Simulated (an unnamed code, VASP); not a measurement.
# In2O: VASP beside the unnamed code, part 2 of 2

One calculation is typed for both programs; each brings its own data sets. How far apart do they land? The cell is generated by rule, not measured, and may not be a known phase. The cell is taken from a series of runs on this material, whose earlier steps may have relaxed, scaled, displaced or heated it; both programs get it as it stands.

VASP 6.6.1 and the unnamed code.

So far. Step 2 (unnamed code: single point, PBEsol, pair 1): The run ends at a pressure of 0.04 GPa, with forces up to 0.097 eV/Å. Step 3 (VASP: single point, PBEsol, pair 1): The run ends at a pressure of 0.21 GPa, with forces up to 0.092 eV/Å.

## 5. VASP: single point, PBEsol, pair 2

Level of this step: PBEsol; plane waves and PAW (O, In_d); invented cell (VASP).

A single point takes one fixed geometry, so differences don't come from the geometry; what else differs is listed under the comparison.

INCAR

```
SYSTEM = In2O
PREC = Accurate
ENCUT = 600
EDIFF = 1E-06
NELM = 120
ISMEAR = 1
SIGMA = 0.2
LREAL = .FALSE.
ALGO = Normal
GGA = PS
NBANDS = 79
LORBIT = 11
LWAVE = .FALSE.
LCHARG = .FALSE.
ISIF = 2
LASPH = .TRUE.
GGA_COMPAT = .FALSE.
KPAR = 2
```

POSCAR

```
In2O
1.0
    5.0239327562      0.0000000000      0.0000000000
    0.0000000000      5.0239327562      0.0000000000
    0.0000000000      0.0000000000     10.0478655124
O In
4 8
Direct
    0.9887401872      0.0112598128      0.0000000000
    0.0112598128      0.9887401872      0.5000000000
    0.4887401872      0.5112598128      0.2500000000
    0.5112598128      0.4887401872      0.7500000000
    0.2508370652      0.2491629348      0.1250000000
    0.2491629348      0.2508370652      0.6250000000
    0.7508370652      0.7491629348      0.1250000000
    0.7491629348      0.7508370652      0.6250000000
    0.7500000000      0.2500000000      0.3750000000
    0.7500000000      0.2500000000      0.8750000000
    0.2500000000      0.7500000000      0.3750000000
    0.2500000000      0.7500000000      0.8750000000
```

KPOINTS

```
Automatic mesh
0
Gamma
8 8 4
0 0 0
```

Potentials, in the order of the species: O and In_d (PBE family, release 64).

The run is started by

```console
$ mpirun -np 2 vasp_std
```

Numbers of over 12 decimals in the logs are rounded to 6 here.

What it wrote:

```text
[banner, memory and clock lines left out]
running    2 mpi-ranks, on    1 nodes
[...]
[... a notice as in an earlier step ...]

 LDA part: xc-table for (Slater+PW92), standard interpolation
 POSCAR, INCAR and KPOINTS ok, starting setup
[...]
entering main loop
       N       E                     dE             d eps       ncg     rms          rms(c)
DAV:   1     0.174617487095E+04    0.17462E+04   -0.62416E+04 10062   0.242E+03
DAV:   2     0.323523928737E+03   -0.14227E+04   -0.13737E+04  9954   0.659E+02
DAV:   3    -0.879193736907E+01   -0.33232E+03   -0.31329E+03 10495   0.275E+02
DAV:   4    -0.565587395714E+02   -0.47767E+02   -0.46131E+02 12748   0.947E+01
[...]
DAV:  14    -0.484796795637E+02    0.87368E-05   -0.40746E-05 15007   0.548E-02    0.376E-02
DAV:  15    -0.484796779996E+02    0.15641E-05   -0.56964E-06  9524   0.198E-02    0.137E-02
DAV:  16    -0.484796775530E+02    0.44666E-06   -0.45208E-06  9297   0.132E-02
   1 F= -.48479678E+02 E0= -.48484204E+02  d E =0.135804E-01
```

Hardware: 2 MPI ranks of Intel Xeon Platinum 8488C (Sapphire Rapids), shared host.

OUTCAR, selected parts (step 5):

```text
  Total        0.4728525      0.4728525      0.4746349     -0.0328222      0.0000000      0.0000000
  in kB        2.9872726      2.9872726      2.9985329     -0.2073561      0.0000000      0.0000000
  external PRESSURE =       2.9910260 kB  Pullay stress =       0.0000000 kB

 POSITION                                       TOTAL-FORCE (eV/Angst)
 -----------------------------------------------------------------------------------
      4.96736      0.05657      0.00000        -0.107498      0.107498      0.003182
      0.05657      4.96736      5.02393         0.107498     -0.107498      0.003182
      2.45540      2.56853      2.51197        -0.107498      0.107498     -0.003182
      2.56853      2.45540      7.53590         0.107498     -0.107498     -0.003182
      1.26019      1.25178      1.25598         0.075678     -0.075678     -0.000000
      1.25178      1.26019      6.27992        -0.075678      0.075678     -0.000000
      3.77215      3.76374      1.25598         0.075678     -0.075678     -0.000000
      3.76374      3.77215      6.27992        -0.075678      0.075678     -0.000000
      3.76795      1.25598      3.76795        -0.000000      0.000000     -0.000000
      3.76795      1.25598      8.79188        -0.000000      0.000000     -0.000000
      1.25598      3.76795      3.76795        -0.000000      0.000000     -0.000000
      1.25598      3.76795      8.79188         0.000000      0.000000     -0.000000
 -----------------------------------------------------------------------------------
    total drift:                                0.000000      0.000000     -0.000000

  FREE ENERGIE OF THE ION-ELECTRON SYSTEM (eV)
  ---------------------------------------------------
  free  energy   TOTEN  =       -48.4796775530 eV

  energy  without entropy=      -48.4932579202  energy(sigma->0) =      -48.48420434

[... 2 parts as in an earlier step ...]

[... 1 further part left out ...]
[key lines of the parts left out:]
E-fermi :   6.2337
```

The run ends at a pressure of 0.30 GPa, with forces up to 0.15 eV/Å.

## 6. The unnamed code: single point, PBEsol, pair 2

The same cell, functional, mesh and smearing now go to the unnamed code, which takes its cutoff from its data sets.

The cell is taken from a series of runs on this material, whose earlier steps may have relaxed, scaled, displaced or heated it; both programs get it as it stands.

input.yaml

```yaml
crystal:
  lattice:
    - [5.0239327562, 0.0, 0.0]
    - [0.0, 5.0239327562, 0.0]
    - [0.0, 0.0, 10.0478655124]
  atoms:
    - { symbol: O, position: [-0.0112598128, 0.0112598128, 0.0] }
    - { symbol: O, position: [0.0112598128, -0.0112598128, 0.5] }
    - { symbol: O, position: [0.4887401872, 0.5112598128, 0.25] }
    - { symbol: O, position: [0.5112598128, 0.4887401872, 0.75] }
    - { symbol: In, position: [0.2508370652, 0.2491629348, 0.125] }
    - { symbol: In, position: [0.2491629348, 0.2508370652, 0.625] }
    - { symbol: In, position: [0.7508370652, 0.7491629348, 0.125] }
    - { symbol: In, position: [0.7491629348, 0.7508370652, 0.625] }
    - { symbol: In, position: [0.75, 0.25, 0.375] }
    - { symbol: In, position: [0.75, 0.25, 0.875] }
    - { symbol: In, position: [0.25, 0.75, 0.375] }
    - { symbol: In, position: [0.25, 0.75, 0.875] }
kpoints:
  mp_grid: { grid: [8, 8, 4] }
hamiltonian:
  xc: pbesol
scf:
  occupations: { method: methfessel_paxton, width: 0.2 }
output:
  forces: true
  stress: true
  eigenvalues: true
```

The run is started by

```console
$ dft run input.yaml --threads 8 --pin off --max-ram 14336MiB --backend cpu --events-out ev --progress --plain --runs-dir out
```

What it wrote:

```text
[...]
Crystal: 12 atoms, lattice volume = 253.607 Å³
Basis set: ecut = 420 eV, 5013 PW (Γ), exchange–correlation on 72×72×144 points (8 copies of the dense FFT grid, shifted against one another)
Bands: 77, of which v1, the nominal top of the filled ones, is band 64 counted from 1 (63 counted from 0)
Symmetry: 8 space group operations
[...]
k-points: 63 of 256
[...]
k-point 0: bands = [... 60 lower, 7.0464, 8.7922, 8.8023, 9.5310, 9.6415, 10.2030, 10.2060, 10.3250, ... 9 higher]
  k-point 1: bands = [... 60 lower, 7.2709, 8.0489, 9.5808, 9.7060, 9.7154, 10.1162, 10.1221, 10.1498, ... 9 higher]
  k-point 2: bands = [... 60 lower, 7.5187, 7.5187, 9.7779, 9.7779, 9.9009, 9.9009, 10.0786, 10.0786, ... 9 higher]
  k-point 62: bands = [... 60 lower, 8.3779, 8.3779, 8.3892, 8.3892, 8.8149, 8.8149, 8.8532, 8.8532, ... 9 higher]
[key lines of the parts left out:]
SCF converged after 7 iterations
Free energy (F): -46440.193172 eV
Fermi energy:    8.859709 eV
P = ⅓ Tr σ = 0.1633 GPa (1.633 kbar)
```

Wall time 5.7 s (8 threads of Intel Xeon Platinum 8488C (Sapphire Rapids), shared host); peak memory 1.7 GiB.

The run ends at a pressure of 0.16 GPa, with forces up to 0.16 eV/Å.

## 7. Comparison

Compared:

```csv
quantity,unnamed code,VASP,difference
pressure (GPa),0.16,0.30,-0.14
```

Forces on 7 of the 12 atoms, those with the largest forces and the largest differences (eV/Å; atoms numbered as in POSCAR):

```
atom        unnamed x, y, z           VASP x, y, z
  O1   -0.115, 0.115, 0.002   -0.107, 0.107, 0.003
  O2   0.115, -0.115, 0.002   0.107, -0.107, 0.003
  O3  -0.115, 0.115, -0.002  -0.107, 0.107, -0.003
  O4  0.115, -0.115, -0.002  0.107, -0.107, -0.003
 In5   0.075, -0.075, 0.000   0.076, -0.076, 0.000
 In6   -0.075, 0.075, 0.000   -0.076, 0.076, 0.000
 In7   0.075, -0.075, 0.000   0.076, -0.076, 0.000
```

The forces differ by 3.5 meV/Å r.m.s., which is 5.6 % of the r.m.s. force of 0.062 eV/Å (both taken over all components).

## 8. The unnamed code: single point, PBEsol, pair 3

With cell and atoms fixed, the geometry can't cause a difference; cores, projectors, grids and the points listed under the comparison can.

The cell is taken from a series of runs on this material, whose earlier steps may have relaxed, scaled, displaced or heated it; both programs get it as it stands.

input.yaml

```yaml
crystal:
  lattice:
    - [5.0239327562, 0.0, 0.0]
    - [0.0, 5.0239327562, 0.0]
    - [0.0, 0.0, 10.0478655124]
  atoms:
    - { symbol: O, position: [-0.0197046724, 0.0197046724, 0.0] }
    - { symbol: O, position: [0.0197046724, -0.0197046724, 0.5] }
    - { symbol: O, position: [0.4802953276, 0.5197046724, 0.25] }
    - { symbol: O, position: [0.5197046724, 0.4802953276, 0.75] }
    - { symbol: In, position: [0.251464864, 0.248535136, 0.125] }
    - { symbol: In, position: [0.248535136, 0.251464864, 0.625] }
    - { symbol: In, position: [0.751464864, 0.748535136, 0.125] }
    - { symbol: In, position: [0.748535136, 0.751464864, 0.625] }
    - { symbol: In, position: [0.75, 0.25, 0.375] }
    - { symbol: In, position: [0.75, 0.25, 0.875] }
    - { symbol: In, position: [0.25, 0.75, 0.375] }
    - { symbol: In, position: [0.25, 0.75, 0.875] }
kpoints:
  mp_grid: { grid: [8, 8, 4] }
hamiltonian:
  xc: pbesol
scf:
  occupations: { method: methfessel_paxton, width: 0.2 }
output:
  forces: true
  stress: true
  eigenvalues: true
```

What it wrote:

```text
[...]
Crystal: 12 atoms, lattice volume = 253.607 Å³
Basis set: ecut = 420 eV, 5013 PW (Γ), exchange–correlation on 72×72×144 points (8 copies of the dense FFT grid, shifted against one another)
Bands: 77, of which v1, the nominal top of the filled ones, is band 64 counted from 1 (63 counted from 0)
Symmetry: 8 space group operations
[...]
k-points: 63 of 256
[...]
k-point 0: bands = [... 60 lower, 7.0595, 8.7694, 8.8075, 9.3721, 9.6354, 10.2115, 10.2265, 10.5164, ... 9 higher]
  k-point 1: bands = [... 60 lower, 7.2702, 8.0436, 9.4248, 9.6792, 9.7085, 10.1324, 10.1447, 10.3379, ... 9 higher]
  k-point 2: bands = [... 60 lower, 7.4903, 7.4903, 9.6880, 9.6880, 9.8878, 9.8878, 10.2147, 10.2147, ... 9 higher]
  k-point 62: bands = [... 60 lower, 8.3480, 8.3480, 8.3815, 8.3815, 8.8049, 8.8049, 8.9192, 8.9192, ... 9 higher]
[key lines of the parts left out:]
SCF converged after 7 iterations
Free energy (F): -46440.237369 eV
Fermi energy:    8.877412 eV
P = ⅓ Tr σ = 0.5262 GPa (5.262 kbar)
```

Run time: 5.8 s. Hardware: 8 threads of Intel Xeon Platinum 8488C (Sapphire Rapids), shared host; peak memory 1.7 GiB.

The run ends at a pressure of 0.53 GPa, with forces up to 0.17 eV/Å.

## 9. VASP: single point, PBEsol, pair 3

The same cell, functional, mesh and smearing now go to VASP, with its own data sets.

INCAR is that of step 5.

POSCAR

```
In2O
1.0
    5.0239327562      0.0000000000      0.0000000000
    0.0000000000      5.0239327562      0.0000000000
    0.0000000000      0.0000000000     10.0478655124
O In
4 8
Direct
    0.9802953276      0.0197046724      0.0000000000
    0.0197046724      0.9802953276      0.5000000000
    0.4802953276      0.5197046724      0.2500000000
    0.5197046724      0.4802953276      0.7500000000
    0.2514648640      0.2485351360      0.1250000000
    0.2485351360      0.2514648640      0.6250000000
    0.7514648640      0.7485351360      0.1250000000
    0.7485351360      0.7514648640      0.6250000000
    0.7500000000      0.2500000000      0.3750000000
    0.7500000000      0.2500000000      0.8750000000
    0.2500000000      0.7500000000      0.3750000000
    0.2500000000      0.7500000000      0.8750000000
```

KPOINTS is that of step 5.

The run is started by

```console
$ mpirun -np 2 vasp_std
```

What it wrote:

```text
[... set-up lines as in an earlier step ...]
 entering main loop
       N       E                     dE             d eps       ncg     rms          rms(c)
DAV:   1     0.174533279401E+04    0.17453E+04   -0.62343E+04 10082   0.242E+03
DAV:   2     0.322621329959E+03   -0.14227E+04   -0.13725E+04  9954   0.660E+02
DAV:   3    -0.100163384654E+02   -0.33264E+03   -0.31338E+03 10540   0.275E+02
DAV:   4    -0.565467853191E+02   -0.46530E+02   -0.45011E+02 12676   0.943E+01
[...]
DAV:  14    -0.485203768252E+02    0.93653E-05   -0.55508E-05 13350   0.575E-02    0.234E-02
DAV:  15    -0.485203744088E+02    0.24164E-05   -0.81131E-06 11004   0.185E-02    0.950E-03
DAV:  16    -0.485203741914E+02    0.21744E-06   -0.53322E-06 10178   0.927E-03
   1 F= -.48520374E+02 E0= -.48524058E+02  d E =0.110520E-01
```

OUTCAR, selected parts (step 9):

```text
  Total        1.0468755      1.0468755      1.0169442     -0.2574565      0.0000000      0.0000000
  in kB        6.6136954      6.6136954      6.4246025     -1.6264957      0.0000000      0.0000000
  external PRESSURE =       6.5506644 kB  Pullay stress =       0.0000000 kB

 POSITION                                       TOTAL-FORCE (eV/Angst)
 -----------------------------------------------------------------------------------
      4.92494      0.09899      0.00000        -0.103210      0.103210      0.053020
      0.09899      4.92494      5.02393         0.103210     -0.103210      0.053020
      2.41297      2.61096      2.51197        -0.103210      0.103210     -0.053020
      2.61096      2.41297      7.53590         0.103210     -0.103210     -0.053020
      1.26334      1.24862      1.25598         0.124940     -0.124940     -0.000000
      1.24862      1.26334      6.27992        -0.124940      0.124940     -0.000000
      3.77531      3.76059      1.25598         0.124940     -0.124940     -0.000000
      3.76059      3.77531      6.27992        -0.124940      0.124940      0.000000
      3.76795      1.25598      3.76795        -0.000000      0.000000      0.000000
      3.76795      1.25598      8.79188        -0.000000      0.000000      0.000000
      1.25598      3.76795      3.76795        -0.000000     -0.000000      0.000000
      1.25598      3.76795      8.79188        -0.000000     -0.000000      0.000000
 -----------------------------------------------------------------------------------
    total drift:                                0.000000     -0.000000     -0.000000

  FREE ENERGIE OF THE ION-ELECTRON SYSTEM (eV)
  ---------------------------------------------------
  free  energy   TOTEN  =       -48.5203741914 eV

  energy  without entropy=      -48.5314261621  energy(sigma->0) =      -48.52405818

[... 2 parts as in an earlier step ...]

[... 1 further part left out ...]
[key lines of the parts left out:]
E-fermi :   6.2517
```

The run ends at a pressure of 0.66 GPa, with forces up to 0.18 eV/Å.

## 10. Side by side

The two programs side by side:

| quantity | unnamed code | VASP | difference |
| --- | --- | --- | --- |
| pressure (GPa) | 0.53 | 0.66 | -0.13 |

Forces on 8 of the 12 atoms, those with the largest forces and the largest differences (eV/Å; atoms numbered as in POSCAR):

```csv
atom,"unnamed code x, y, z","VASP x, y, z"
O1,"-0.116, 0.116, 0.049","-0.103, 0.103, 0.053"
O2,"0.116, -0.116, 0.049","0.103, -0.103, 0.053"
O3,"-0.116, 0.116, -0.049","-0.103, 0.103, -0.053"
O4,"0.116, -0.116, -0.049","0.103, -0.103, -0.053"
In5,"0.123, -0.123, 0.000","0.125, -0.125, 0.000"
In6,"-0.123, 0.123, 0.000","-0.125, 0.125, 0.000"
In7,"0.123, -0.123, 0.000","0.125, -0.125, 0.000"
In8,"-0.123, 0.123, 0.000","-0.125, 0.125, 0.000"
```

The forces differ by 6.5 meV/Å r.m.s., which is 8.3 % of the r.m.s. force of 0.078 eV/Å (both taken over all components).

## 11. Summary of results

| Item | Value |
| --- | --- |
| r.m.s. force difference (single point, PBEsol, pair 1) | 1.7 meV/Å |
| r.m.s. force difference (single point, PBEsol, pair 2) | 3.5 meV/Å |
| r.m.s. force difference (single point, PBEsol, pair 3) | 6.5 meV/Å |

The r.m.s. force difference is 6.5 meV/Å (single point, PBEsol, pair 3), within the 12 meV/Å picked in this series as the mark of a large difference. How closely two codes agree says nothing of how well the functional describes the real material.

[Lines on the potential files, build, host, timing and source positions are cut from VASP's logs without a mark.]

[Logs are printed without paths, hosts, clocks, repeated set-up lines and the standing remarks that a program may print on its own settings, such as how far it seeks lower states.]

[Hosts, paths, dates, database ids (printed as entryN), source tags and the programs' standing remarks are cut or masked in the printed files.]

[VASP runs that did not converge can be left out without a line of their own.]
